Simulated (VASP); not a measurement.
All values below come from PBE GGA with D3 dispersion (zero damping), VASP's PBE PAW potentials (set 64) (plane waves; VASP 6.6.1).

VASP input:

**KPOINTS**
```
kpoints
0
gamma
 6 6 6
0 0 0
```

**POSCAR**
```
Mg2Ge
1
    0.0000000000     3.1621710495     3.1621710495
    3.1621710495     0.0000000000     3.1621710495
    3.1621710495     3.1621710495     0.0000000000
Mg Ge
2 1
Direct
  0.2500000000   0.2500000000   0.2500000000
  0.7500000000   0.7500000000   0.7500000000
  1.0000000000   0.0000000000   1.0000000000
```

### INCAR
```
# general
SYSTEM  = Mg2Ge
PREC    = Accurate
ENCUT   = 520
LREAL   = .FALSE.
LASPH   = .TRUE.

# electronic loop
EDIFF   = 1E-6
NELM    = 100
ALGO    = Normal
LMAXMIX = 4

# smearing
ISMEAR  = 0
SIGMA   = 0.05

# functional
GGA     = PE
IVDW    = 11

# ions
IBRION  = 2
NSW     = 60
ISIF    = 3
EDIFFG  = -0.02

# output
LWAVE   = .FALSE.
LCHARG  = .FALSE.
```

POTCAR, in this order: Mg Ge_d (PBE.64 set). Program: vasp_std.

The resulting files:

OSZICAR:
```
       N       E                     dE             d eps       ncg     rms          rms(c)
DAV:   1     0.809552804743E+02    0.80955E+02   -0.91630E+03   436   0.236E+03
DAV:   2     0.996640950693E+00   -0.79959E+02   -0.77862E+02   421   0.437E+02
DAV:   3    -0.853582476397E+01   -0.95325E+01   -0.94780E+01   531   0.100E+02
DAV:   4    -0.879833756129E+01   -0.26251E+00   -0.26245E+00   466   0.176E+01
DAV:   5    -0.880409806280E+01   -0.57605E-02   -0.57604E-02   545   0.278E+00    0.332E+00
DAV:   6    -0.840197792108E+01    0.40212E+00   -0.55715E-01   511   0.429E+00    0.176E+00
DAV:   7    -0.831654882818E+01    0.85429E-01   -0.29330E-01   506   0.381E+00    0.537E-01
DAV:   8    -0.831744557305E+01   -0.89674E-03   -0.18178E-02   501   0.233E+00    0.128E-01
DAV:   9    -0.831739026687E+01    0.55306E-04   -0.13670E-03   526   0.698E-01    0.301E-02
DAV:  10    -0.831740377240E+01   -0.13506E-04   -0.12209E-04   451   0.101E-01    0.117E-02
DAV:  11    -0.831740777500E+01   -0.40026E-05   -0.18180E-05   471   0.565E-02    0.467E-03
DAV:  12    -0.831740780469E+01   -0.29691E-07   -0.37399E-06   491   0.213E-02
   1 F= -.90175835E+01 E0= -.90174752E+01  d E =-.901758E+01
```

File OUTCAR:
```
------------------------ aborting loop because EDIFF is reached ----------------------------------------
 Edisp (eV)   -0.70018
  FORCE on cell =-STRESS in cart. coord.  units (eV):
  Direction    XX          YY          ZZ          XY          YZ          ZX
  --------------------------------------------------------------------------------------
  Total       0.05888     0.05888     0.05888    -0.00000     0.00000    -0.00000
  in kB       1.49166     1.49166     1.49166    -0.00000     0.00000    -0.00000
  external pressure =        1.49 kB  Pullay stress =        0.00 kB
  volume of cell :       63.24
      direct lattice vectors                 reciprocal lattice vectors
     0.000000000  3.162171049  3.162171049    -0.158119214  0.158119214  0.158119214
     3.162171049  0.000000000  3.162171049     0.158119214 -0.158119214  0.158119214
     3.162171049  3.162171049  0.000000000     0.158119214  0.158119214 -0.158119214
  FREE ENERGIE OF THE ION-ELECTRON SYSTEM (eV)
  ---------------------------------------------------
  free  energy   TOTEN  =        -9.0175834520 eV

  energy  without entropy=       -9.0173670344  energy(sigma->0) =       -9.01747524

 reached required accuracy - stopping structural energy minimisation
```
(Selected blocks of OUTCAR.)

The compound is Mg2Ge in the antifluorite structure. It was relaxed first. The start is the result of an earlier pass.
